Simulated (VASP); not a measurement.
# Cu in VASP: notebook

The runs below take Cu through single point, with PBE.

Program: VASP 6.6.1. These are calculated values, not measurements. Logs are shortened: lines on timing, memory, paths and dates and some standing lists are left out, and cuts for length are marked.

### Step 1. Starting point

The cell holds a slab with vacuum, 1 atom: a = 2.567 Å, b = 2.567 Å, c = 16.000 Å, α = 90.00°, β = 90.00°, γ = 90.00°.

The slab is cut from a database's or a generator's crystal, which needn't be the stable form of the element.

### Step 2. Single point, PBE

Contents of INCAR:

```
PREC = Accurate
ENCUT = 520
EDIFF = 1E-6
ISMEAR = -1
SIGMA = 0.1
LREAL = F
LASPH = T
NELM = 80
ALGO = Normal
ISIF = 2
LWAVE = F
LCHARG = F
LDIPOL = T
IDIPOL = 3
DIPOL = 0.5 0.5 0.500
GGA = PE
EFIELD = -0.3
NBANDS = 12
```

Contents of KPOINTS:

```
regular mesh
0
Gamma
  14 14 1
```

Contents of POSCAR:

```
Cu
1.0
    2.5665139637      0.0000000000      0.0000000000
    0.0000000000      2.5665139637      0.0000000000
    0.0000000000      0.0000000000     16.0000000000
Cu
1
Direct
    0.0000000000      0.0000000000      0.5000000000
```

Potentials or basis: VASP PAW PBE potentials, release 64 (Cu).

On the command line:

```sh
$ cat potpaw_PBE.64/Cu/POTCAR > POTCAR
$ mpirun -np 1 vasp_std > vasp.out
```

OUTCAR:

```text
PREC = Accurate
   ENCUT = 520
   EDIFF = 1E-6
   ISMEAR = -1
   LREAL = F
   LASPH = T
   NELM = 80
   ISIF = 2
   GGA = PE

 ion  position               nearest neighbor table
   1  0.000  0.000  0.500-

  LATTYP: Found a simple tetragonal cell.
 ALAT       =     2.5665139637
 C/A-ratio  =     6.2341371316

  Lattice vectors:

 A1 = (   2.5665139637,   0.0000000000,   0.0000000000)
 A2 = (   0.0000000000,   2.5665139637,   0.0000000000)
 A3 = (   0.0000000000,   0.0000000000,  16.0000000000)

Analysis of symmetry for initial positions (statically):
=====================================================================
 Subroutine PRICEL returns:
 Original cell was already a primitive cell.

 Routine SETGRP: Setting up the symmetry group for a
 simple tetragonal supercell.

 Subroutine GETGRP returns: Found 16 space group operations
 (whereof 16 operations were pure point group operations)
 out of a pool of 16 trial point group operations.

The static configuration has the point symmetry D_4h.

Analysis of symmetry for dynamics (positions and initial velocities):
=====================================================================
 An external electric field (EFIELD) may reduce the allowed symmetry operations
 Subroutine PRICEL returns:
 Original cell was already a primitive cell.

 Routine SETGRP: Setting up the symmetry group for a
 simple tetragonal supercell.

 Subroutine GETGRP returns: Found  8 space group operations
 (whereof  8 operations were pure point group operations)
 out of a pool of 16 trial point group operations.

The dynamic configuration has the point symmetry C_4v.

 Subroutine INISYM returns: Found  8 space group operations
 (whereof  8 operations are pure point group operations),
 and found     1 'primitive' translations

----------------------------------------------------------------------------------------

                                     Primitive cell

  volume of cell :     105.3919

  direct lattice vectors                    reciprocal lattice vectors
     2.566513964  0.000000000  0.000000000     0.389633571  0.000000000  0.000000000
     0.000000000  2.566513964  0.000000000     0.000000000  0.389633571  0.000000000
     0.000000000  0.000000000 16.000000000     0.000000000  0.000000000  0.062500000

  length of vectors
     2.566513964  2.566513964 16.000000000     0.389633571  0.389633571  0.062500000

  position of ions in fractional coordinates (direct lattice)
     0.000000000  0.000000000  0.500000000

  ion indices of the primitive-cell ions
   primitive index   ion index
                 1           1

----------------------------------------------------------------------------------------

 KPOINTS: regular mesh

Automatic generation of k-mesh.
 Grid dimensions read from file:
 generate k-points for:   14   14    1

 Generating k-lattice:

  Cartesian coordinates                     Fractional coordinates (reciprocal lattice)
     0.027830969  0.000000000  0.000000000     0.071428571  0.000000000  0.000000000
     0.000000000  0.027830969  0.000000000     0.000000000  0.071428571  0.000000000
     0.000000000  0.000000000  0.062500000     0.000000000  0.000000000  1.000000000

  Length of vectors
     0.027830969  0.027830969  0.062500000

  Shift w.r.t. Gamma in fractional coordinates (k-lattice)
     0.000000000  0.000000000  0.000000000

 Subroutine IBZKPT returns following result:
 ===========================================

 Found     36 irreducible k-points:

 Following reciprocal coordinates:
            Coordinates               Weight
  0.000000  0.000000  0.000000      1.000000
  0.071429  0.000000  0.000000      4.000000
  0.142857  0.000000  0.000000      4.000000
  0.214286  0.000000  0.000000      4.000000
  0.285714  0.000000  0.000000      4.000000
  0.357143  0.000000  0.000000      4.000000
[... 16 lines left out ...]
  0.285714  0.214286  0.000000      8.000000
  0.357143  0.214286  0.000000      8.000000
 [... further k-points ...]
   k-points           NKPTS =     36   k-points in BZ     NKDIM =     36   number of bands    NBANDS=     12
   number of dos      NEDOS =    301   number of ions     NIONS =      1
   total plane-waves  NPLWV =  48000
   dimension x,y,z NGX =    20 NGY =   20 NGZ =  120
   dimension x,y,z NGXF=    40 NGYF=   40 NGZF=  240
   ions per type =               1
   NGX,Y,Z   is equivalent  to a cutoff of  12.95, 12.95, 12.47 a.u.
   NGXF,Y,Z  is equivalent  to a cutoff of  25.91, 25.91, 24.94 a.u.
 SYSTEM =  unknown system
   PREC   = accura    normal or accurate (medium, high low for compatibility)
   ISTART =      0    job   : 0-new  1-cont  2-samecut
   ICHARG =      2    charge: 1-file 2-atom 10-const
   ISPIN  =      1    spin polarized calculation?
   LNONCOLLINEAR =      F non collinear calculations
   LSORBIT =      F    spin-orbit coupling
   LASPH  =      T    aspherical Exc in radial PAW
   ENCUT  =  520.0 eV  38.22 Ry    6.18 a.u.   4.77  4.77 29.75*2*pi/ulx,y,z
   NELM   =     80;   NELMIN=  2; NELMDL= -5     # of ELM steps
   EDIFF  = 0.1E-05   stopping-criterion for ELM
   LREAL  =      F    real-space projection
   EDIFFG = 0.1E-04   stopping-criterion for IOM
   NSW    =      0    number of steps for IOM
   IBRION =     -1    ionic relax: 0-MD 1-quasi-New 2-CG
   NFREE  =      0    steps in history (QN), initial steepest desc. (CG)
   ISIF   =      2    stress and relaxation
   ISYM   =      2    0-nonsym 1-usesym 2-fastsym
   POTIM  = 0.5000    time-step for ionic-motion
   TEBEG  =    0.0;   TEEND  =   0.0 temperature during run
   PSTRESS=    0.0 pullay stress
   NELECT =      11.0000    total number of electrons
   NUPDOWN=      -1.0000    fix difference up-down
   EMIN   =  10.00;   EMAX   =-10.00  energy-range for DOS
   EFERMI =   0.00;   METHOD = LEGACY
   ISMEAR =    -1;   SIGMA  =   0.10  broadening in eV -4-tet -1-fermi 0-gaus
   EFERMI_NEDOS =   21; number of points for ismear=-14 and -15
   IALGO  =     38    algorithm
   IMIX   =      4    mixing-type and parameters
     AMIX     =   0.40;   BMIX     =  1.00
     AMIX_MAG =   1.60;   BMIX_MAG =  1.00
  volume/ion in A,a.u.               =     105.39       711.22
  Fermi-wavevector in a.u.,A,eV,Ry     =   0.770791  1.456584  8.083477  0.594119
  Thomas-Fermi vector in A             =   1.872071
   LORBIT       =      0    0 simple, 1 ext, 2 COOP (PROOUT), +10 PAW based schemes
   GGA     = PE    functional components
[... 5 lines left out ...]
 non-spin polarized calculation
  energy-cutoff  :      520.00
  volume of cell :      105.39
 maximum number of plane-waves:      2856
 NGX is ok and might be reduce to    20
   NGX =  9   NGY =  9   NGZ = 59

 number of electron      10.9999995 magnetization

 dipolmoment           0.000000      0.000000     -0.031346 electrons x Angstroem

 Free energy of the ion-electron system (eV)
  ---------------------------------------------------
  ext. energy  EPLUGINS =         0.00000000
  ---------------------------------------------------
  free energy    TOTEN  =        -2.55740298 eV

  energy without entropy =       -2.54803940  energy(sigma->0) =       -2.55272119

 E-fermi :  -3.5310     XC(G=0):  -2.5759

 val. band max:       -3.7261109553   @ k =   0.3571   0.1429   0.0000
 cond. band min:      -3.5143502647   @ k =   0.2857   0.2857   0.0000
 fundamental gap:      0.2117606906
 Fermi energy:        -3.5310492269

 k-point     1 :       0.0000    0.0000    0.0000
  band No.  band energies     occupation
      1      -8.1244      2.00000
      2      -6.0239      2.00000
      3      -5.0293      2.00000
      4      -4.3874      1.99962
      5      -4.3874      1.99962
      6      -4.2310      1.99818
      7      -2.1700      0.00000
      8       0.3993      0.00000
      9       1.7510      0.00000
     10       2.3548      0.00000
     11       4.6399      0.00000
     12       4.7982      0.00000

 k-point     2 :       0.0714    0.0000    0.0000
  band No.  band energies     occupation
      1      -8.0005      2.00000
      2      -5.9893      2.00000
      3      -5.0081      2.00000
      4      -4.4729      1.99984
      5      -4.3835      1.99960
      6      -4.2595      1.99863
      7      -1.9982      0.00000
      8       0.5161      0.00000
      9       1.8629      0.00000
     10       2.4740      0.00000
     11       4.7597      0.00000
     12       4.9092      0.00000

 k-point     3 :       0.1429    0.0000    0.0000
  band No.  band energies     occupation
      1      -7.6402      2.00000
      2      -5.8815      2.00000
      3      -4.9478      2.00000
      4      -4.6749      1.99998
      5      -4.3726      1.99956
      6      -4.3383      1.99938
      7      -1.5315      0.00000
      8       0.8660      0.00000
      9       2.1987      0.00000
     10       2.8305      0.00000
     11       5.1174      0.00000
     12       5.2420      0.00000

 k-point     4 :       0.2143    0.0000    0.0000
  band No.  band energies     occupation
      1      -7.0937      2.00000
      2      -5.6710      2.00000
      3      -4.9116      2.00000
      4      -4.8546      2.00000
      5      -4.4499      1.99980
      6      -4.3567      1.99948
      7      -0.8388      0.00000
      8       1.4480      0.00000
      9       2.7591      0.00000
     10       3.4208      0.00000
     11       5.7056      0.00000
     12       5.7899      0.00000

 k-point     5 :       0.2857    0.0000    0.0000
  band No.  band energies     occupation
      1      -6.5225      2.00000
      2      -5.2337      2.00000
      3      -5.1256      2.00000
      4      -4.7434      1.99999
      5      -4.5706      1.99994
      6      -4.3391      1.99938
      7       0.0452      0.00000
      8       2.2598      0.00000
      9       3.5339      0.00000
     10       4.2363      0.00000
     11       4.9720      0.00000
     12       6.5214      0.00000
[... 228 lines left out ...]
      1      -5.5881      2.00000
      2      -5.3812      2.00000
      3      -5.1645      2.00000
      4      -4.5381      1.99992
      5      -4.4846      1.99986
      6      -1.3604      0.00000
      7      -0.2635      0.00000
      8       3.5797      0.00000
      9       5.5009      0.00000
     10       6.5484      0.00000
     11       6.6691      0.00000
     12       7.7151      0.00000

 k-point    22 :       0.2143    0.2143    0.0000
  band No.  band energies     occupation
      1      -6.1225      2.00000
      2      -5.4134      2.00000
      3      -4.9297      2.00000
      4      -4.7747      1.99999
      5      -4.6725      1.99998
      6      -4.4541      1.99980
      7       0.3613      0.00000
      8       2.4978      0.00000
      9       3.7793      0.00000
     10       4.4858      0.00000
     11       6.7618      0.00000
     12       6.8200      0.00000

 k-point    23 :       0.2857    0.2143    0.0000
  band No.  band energies     occupation
      1      -5.7306      2.00000
      2      -5.2015      2.00000
      3      -5.0514      2.00000
      4      -4.7291      1.99999
      5      -4.7023      1.99998
      6      -4.1122      1.99403
      7       1.2155      0.00000
      8       3.3111      0.00000
      9       4.5682      0.00000
     10       5.3031      0.00000
     11       5.8545      0.00000
     12       7.5726      0.00000

 k-point    24 :       0.3571    0.2143    0.0000
  band No.  band energies     occupation
      1      -5.5601      2.00000
      2      -5.1894      2.00000
      3      -5.1475      2.00000
      4      -4.6855      1.99998
      5      -4.6065      1.99996
      6      -3.2221      0.08705
      7       2.2579      0.00000
      8       3.6334      0.00000
      9       4.3606      0.00000
     10       5.6164      0.00000
     11       6.3401      0.00000
     12       8.4894      0.00000

 [... further k-points ...]

------------------------ aborting loop because EDIFF is reached ----------------------------------------

 vacuum level on the upper side and lower side of the slab       (xc-potential included)         1.893        -1.915

  FORCE on cell =-STRESS in cart. coord.  units (eV):
  Direction    XX          YY          ZZ          XY          YZ          ZX
  --------------------------------------------------------------------------------------
  -------------------------------------------------------------------------------------
  Total       -1.6849829     -1.6849829     -0.0191801      0.0000000      0.0000000      0.0000000
  in kB      -25.6152639    -25.6152639     -0.2915776      0.0000000      0.0000000      0.0000000
  external PRESSURE =     -17.1740352 kB  Pullay stress =       0.0000000 kB

 VOLUME and BASIS-vectors are now :
 -----------------------------------------------------------------------------
  energy-cutoff  :      520.00
  volume of cell :      105.39
      direct lattice vectors                 reciprocal lattice vectors
     2.566513964  0.000000000  0.000000000     0.389633571  0.000000000  0.000000000
     0.000000000  2.566513964  0.000000000     0.000000000  0.389633571  0.000000000
     0.000000000  0.000000000 16.000000000     0.000000000  0.000000000  0.062500000

 POSITION                                       TOTAL-FORCE (eV/Angst)
 -----------------------------------------------------------------------------------
      0.00000      0.00000      8.00000         0.000000      0.000000      0.000002
 -----------------------------------------------------------------------------------
    total drift:                               -0.000000      0.000000      0.000002

  FREE ENERGIE OF THE ION-ELECTRON SYSTEM (eV)
  ---------------------------------------------------
  free  energy   TOTEN  =        -2.5574029768 eV

  energy  without entropy=       -2.5480394047  energy(sigma->0) =       -2.55272119

 vacuum level on the upper side and lower side of the slab         3.285        -0.495
```

Wall time 27 s (1 thread of AMD EPYC 9R45 (Zen 5), shared host); peak memory 0.18 GiB.

Results:

```yaml
Free_energy: -2.5574 eV
Band_gap_on_the_k_mesh: none (metal or under the smearing width)
```

### Step 3. Single point, PBE

Contents of INCAR:

```
SYSTEM = Cu
ALGO = Normal
DIPOL = 0.5 0.5 0.500
EDIFF = 1E-6
EFIELD = -0.3
ENCUT = 520
GGA = PE
IDIPOL = 3
ISIF = 2
ISMEAR = -1
LASPH = .TRUE.
LCHARG = .TRUE.
LDIPOL = .TRUE.
LELF = .TRUE.
LREAL = .FALSE.
LVACPOTAV = .TRUE.
LVHAR = .TRUE.
LWAVE = .FALSE.
NBANDS = 12
NELM = 60
PREC = Accurate
SIGMA = 0.1
```

Contents of KPOINTS:

```
Automatic mesh
0
Gamma
  14 14 1
  0.5 0.5 0
```

POSCAR is that of step 2.

Potentials or basis: VASP PAW PBE potentials, release 64 (Cu).

On the command line:

```sh
$ cat potpaw_PBE.64/Cu/POTCAR > POTCAR
$ mpirun -np 1 vasp_std > vasp.out
```

Wall time 23 s (1 thread of AMD EPYC 9R45 (Zen 5), shared host); peak memory 0.18 GiB.

It converged, with:

- Free energy: -2.5506 eV
- Band gap on the k mesh: none (metal or under the smearing width)

Levels at points of the mesh, in eV from the Fermi level:
```
           k point  band 1  band 2  band 3  band 4  band 5  band 6  band 7  band 8  band 9  band 10
(0.04, 0.04, 0.00)   -4.53   -2.48   -1.49   -0.90   -0.87   -0.72    1.45    3.99    5.34     5.95
```

(Part 1 of 2 ends here.)
